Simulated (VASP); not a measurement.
Here is the system:

```
BaCu2S2
1.0
   -1.95097     1.95097     6.32505
    1.95097    -1.95097     6.32505
    1.95097     1.95097    -6.32505
Ba Cu S
1 2 2
Direct
  0.00000   0.00000   0.00000
  0.75000   0.25000   0.50000
  0.25000   0.75000   0.50000
  0.64101   0.64101   0.00000
  0.35899   0.35899   0.00000
```

The numbers are results of PBE GGA, VASP's PBE PAW potentials (set 64) (plane waves; VASP), not measurements. Settings: 400 eV cut-off, 6×6×6 Γ-centred mesh, Gaussian smearing of 0.050 eV, potentials Ba_sv Cu S.

Task: Which forces act on the atoms, in eV/Å?

Result: 
```json
[
 {"atom": "Ba1", "Fx": "0.000", "Fy": "0.000", "Fz": "0.000"},
 {"atom": "Cu2", "Fx": "0.000", "Fy": "0.000", "Fz": "0.000"},
 {"atom": "Cu3", "Fx": "0.000", "Fy": "0.000", "Fz": "0.000"},
 {"atom": "S4", "Fx": "0.000", "Fy": "0.000", "Fz": "-0.226"},
 {"atom": "S5", "Fx": "0.000", "Fy": "0.000", "Fz": "0.226"}
]
```

Task: Give the stress tensor in GPa (positive for a compressed cell).

Result: 
```
1.45  0.00  0.00
0.00  1.45  0.00
0.00  0.00  0.88
```
The pressure is its mean diagonal, 1.26 GPa.

The structure comes from a computed database's BaCu2S2 entry (I4/mmm); how it stands against other phases isn't given here. The cell was not relaxed at this level.
